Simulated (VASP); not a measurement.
Level of theory: PBE GGA, VASP's PBE PAW potentials (set 64) (plane waves; VASP).

The input files of a VASP run:

**INCAR**
```
# general
SYSTEM   =  MnAs
PREC     =  Accurate
ENCUT    =  500
LREAL    =  .FALSE.   # projection in real space or not
LASPH    =  .TRUE.   # aspherical one-centre terms

# electronic loop
EDIFF    =  1E-6
NELM     =  100
ALGO     =  Normal   # blocked Davidson
LMAXMIX  =  4

# smearing
ISMEAR   =  1   # Methfessel-Paxton
SIGMA    =  0.1   # width (eV)

# functional
GGA      =  PE

# spin
ISPIN    =  2   # spin-polarised
MAGMOM   =  2.9 2.9 -0.1 -0.1

# ions
IBRION   =  2   # conjugate gradients
NSW      =  40
ISIF     =  3   # ions, shape and volume
EDIFFG   =  -0.02
PSTRESS  =  50   # kbar

# output
LWAVE    =  .FALSE.
LCHARG   =  .FALSE.
LORBIT   =  10
```

### POSCAR
```
MnAs
1.0
  1.8231376028  -3.1577664851   0.0000000000
  1.8231376028   3.1577664851   0.0000000000
  0.0000000000   0.0000000000   5.4965676819
Mn As
2 2
Cartesian
  0.0000000000   0.0000000000   2.7482838410
  0.0000000000   0.0000000000   0.0000000000
  1.8231376028   1.0525909335   1.3741419205
  1.8231376028  -1.0525909335   4.1224257614
```

**KPOINTS**
```
Automatic
0
G
10 10 6
0 0 0
```

POTCAR, in this order: Mn_pv As (PBE.64 set). Program: vasp_std.

Output of the run:

OSZICAR:
```
       N       E                     dE             d eps       ncg     rms          rms(c)
DAV:   1     0.340867989016E+03    0.34087E+03   -0.19341E+04  5888   0.151E+03
DAV:   2    -0.105978534461E+02   -0.35147E+03   -0.33961E+03  5670   0.430E+02
DAV:   3    -0.305187845772E+02   -0.19921E+02   -0.19339E+02  6694   0.108E+02
DAV:   4    -0.309554781713E+02   -0.43669E+00   -0.43351E+00  6069   0.152E+01
DAV:   5    -0.309613719098E+02   -0.58937E-02   -0.58921E-02  6543   0.206E+00    0.179E+01
DAV:   6    -0.321109900256E+02   -0.11496E+01   -0.42138E+01  5865   0.661E+01    0.213E+01
DAV:   7    -0.281851274439E+02    0.39259E+01   -0.16953E+01  5730   0.459E+01    0.527E+00
DAV:   8    -0.282811790921E+02   -0.96052E-01   -0.10953E+00  5778   0.559E+00    0.298E+00
DAV:   9    -0.282711199192E+02    0.10059E-01   -0.17828E-01  5955   0.358E+00    0.110E+00
DAV:  10    -0.282725928484E+02   -0.14729E-02   -0.18948E-02  5921   0.957E-01    0.592E-01
DAV:  11    -0.282729969961E+02   -0.40415E-03   -0.43567E-03  6143   0.574E-01    0.186E-01
DAV:  12    -0.282730779244E+02   -0.80928E-04   -0.54009E-04  6910   0.192E-01    0.526E-02
DAV:  13    -0.282730703468E+02    0.75776E-05   -0.74475E-05  6181   0.582E-02    0.251E-02
DAV:  14    -0.282730694035E+02    0.94332E-06   -0.16601E-05  6131   0.346E-02    0.749E-03
DAV:  15    -0.282730684528E+02    0.95065E-06   -0.13404E-06  3616   0.827E-03
   1 F= -.26298008E+02 E0= -.26298077E+02  d E =-.262980E+02  mag=     5.5818
       N       E                     dE             d eps       ncg     rms          rms(c)
DAV:   1    -0.317704931386E+02   -0.34974E+01   -0.46296E+01  5783   0.804E+01    0.184E+01
DAV:   2    -0.313157945540E+02    0.45470E+00   -0.38293E+01  5784   0.673E+01    0.185E+01
DAV:   3    -0.282466302187E+02    0.30692E+01   -0.13222E+01  5727   0.415E+01    0.453E+00
DAV:   4    -0.282157108771E+02    0.30919E-01   -0.97324E-01  5693   0.563E+00    0.209E+00
DAV:   5    -0.281821968215E+02    0.33514E-01   -0.15985E-01  6041   0.386E+00    0.714E-01
DAV:   6    -0.281796704235E+02    0.25264E-02   -0.12988E-02  5940   0.118E+00    0.301E-01
DAV:   7    -0.281795155075E+02    0.15492E-03   -0.22750E-03  6271   0.327E-01    0.141E-01
DAV:   8    -0.281794771108E+02    0.38397E-04   -0.35250E-04  6014   0.167E-01    0.425E-02
DAV:   9    -0.281794750890E+02    0.20218E-05   -0.22863E-05  6306   0.354E-02    0.180E-02
DAV:  10    -0.281794737439E+02    0.13452E-05   -0.59210E-06  5511   0.224E-02    0.112E-02
DAV:  11    -0.281794729760E+02    0.76792E-06   -0.11108E-06  2939   0.116E-02
   2 F= -.26337376E+02 E0= -.26337352E+02  d E =-.393683E-01  mag=     4.9923
       N       E                     dE             d eps       ncg     rms          rms(c)
DAV:   1    -0.285494552203E+02   -0.36998E+00   -0.39240E+00  5740   0.246E+01    0.569E+00
DAV:   2    -0.286233263913E+02   -0.73871E-01   -0.43010E+00  5831   0.235E+01    0.668E+00
DAV:   3    -0.282323968689E+02    0.39093E+00   -0.10716E+00  5782   0.117E+01    0.818E-01
DAV:   4    -0.282287571288E+02    0.36397E-02   -0.48934E-02  5768   0.130E+00    0.603E-01
DAV:   5    -0.282251458870E+02    0.36112E-02   -0.16673E-02  6190   0.110E+00    0.200E-01
DAV:   6    -0.282251729576E+02   -0.27071E-04   -0.43303E-04  5875   0.162E-01    0.121E-01
DAV:   7    -0.282251893414E+02   -0.16384E-04   -0.18300E-04  6011   0.989E-02    0.359E-02
DAV:   8    -0.282251961413E+02   -0.68000E-05   -0.14375E-05  6034   0.299E-02    0.131E-02
DAV:   9    -0.282251987929E+02   -0.26516E-05   -0.10383E-06  3771   0.888E-03    0.438E-03
DAV:  10    -0.282251999157E+02   -0.11228E-05   -0.47010E-07  2838   0.721E-03    0.158E-03
DAV:  11    -0.282252001909E+02   -0.27518E-06   -0.53423E-08  2829   0.221E-03
   3 F= -.26345583E+02 E0= -.26345602E+02  d E =-.475754E-01  mag=     5.2163
       N       E                     dE             d eps       ncg     rms          rms(c)
DAV:   1    -0.282278926929E+02   -0.26928E-02   -0.95221E-03  5744   0.120E+00    0.282E-01
DAV:   2    -0.282280728628E+02   -0.18017E-03   -0.96784E-03  5815   0.114E+00    0.341E-01
DAV:   3    -0.282271004464E+02    0.97242E-03   -0.25836E-03  5786   0.608E-01    0.408E-02
DAV:   4    -0.282270956592E+02    0.47872E-05   -0.11997E-04  5709   0.551E-02    0.287E-02
DAV:   5    -0.282270890444E+02    0.66148E-05   -0.35376E-05  6296   0.554E-02    0.756E-03
DAV:   6    -0.282270887667E+02    0.27774E-06   -0.99620E-07  3115   0.855E-03
   4 F= -.26345594E+02 E0= -.26345634E+02  d E =-.475859E-01  mag=     5.2248
```

OUTCAR:
```
------------------------ aborting loop because EDIFF is reached ----------------------------------------
  FORCE on cell =-STRESS in cart. coord.  units (eV):
  Direction    XX          YY          ZZ          XY          YZ          ZX
  --------------------------------------------------------------------------------------
  Total        1.8338928      1.8338923      1.9494051      0.0000000      0.0000000      0.0000000
  in kB       48.7349875     48.7349729     51.8046811      0.0000000      0.0000000      0.0000000
  external PRESSURE =      -0.2417862 kB  Pullay stress =      50.0000000 kB
  volume of cell :       60.29
      direct lattice vectors                 reciprocal lattice vectors
     1.793963269 -3.107235064  0.000000000     0.278712507 -0.160914765  0.000000000
     1.793963269  3.107235064 -0.000000000     0.278712507  0.160914765  0.000000000
     0.000000000  0.000000000  5.407867295     0.000000000  0.000000000  0.184915780
 POSITION                                       TOTAL-FORCE (eV/Angst)
 -----------------------------------------------------------------------------------
      0.00000      0.00000      2.70393        -0.000000      0.000000      0.000000
      0.00000      0.00000      0.00000         0.000000      0.000000      0.000000
      1.79396      1.03575      1.35197         0.000000     -0.000000      0.000000
      1.79396     -1.03575      4.05590        -0.000000      0.000000     -0.000000
 -----------------------------------------------------------------------------------
    total drift:                                0.000000      0.000000      0.000000
  FREE ENERGIE OF THE ION-ELECTRON SYSTEM (eV)
  ---------------------------------------------------
  free  energy   TOTEN  =       -28.2270887667 eV

  energy  without entropy=      -28.2272095778  energy(sigma->0) =      -28.22712904
  enthalpy is  TOTEN    =       -26.3455936337 eV   P V=        1.8814951329

 total charge

# of ion       s       p       d       tot
------------------------------------------
    1        0.304   6.293   5.169  11.766
    2        0.304   6.293   5.169  11.766
    3        1.211   1.563   0.073   2.847
    4        1.211   1.563   0.073   2.847
--------------------------------------------------
tot          3.031  15.712  10.483  29.227

 magnetization (x)

# of ion       s       p       d       tot
------------------------------------------
    1        0.029   0.024   2.619   2.672
    2        0.029   0.024   2.619   2.672
    3       -0.002  -0.107   0.006  -0.103
    4       -0.002  -0.107   0.006  -0.103
--------------------------------------------------
tot          0.053  -0.166   5.251   5.138

 reached required accuracy - stopping structural energy minimisation
```
(Selected blocks of OUTCAR.)

File CONTCAR:
```
MnAs
   1.00000000000000
     1.7939632691089771   -3.1072350638175616    0.0000000000000000
     1.7939632691089771    3.1072350638175616   -0.0000000000000000
     0.0000000000000000    0.0000000000000000    5.4078672948470272
  Mn              As
     2     2
Direct
     0.0000000000000000    0.0000000000000000    0.5000000000000000
     0.0000000000000000    0.0000000000000000    0.0000000000000000
     0.3333330000000032    0.6666669999999968    0.2500000000000000
     0.6666669999999968    0.3333330000000032    0.7500000000000000
```

Energy and stress use the plane-wave basis of the starting cell.

The compound is MnAs in the NiAs type structure. This run relaxes it under an external pressure of 5 GPa. Symmetry was kept, so distortions that lower it aren't found.
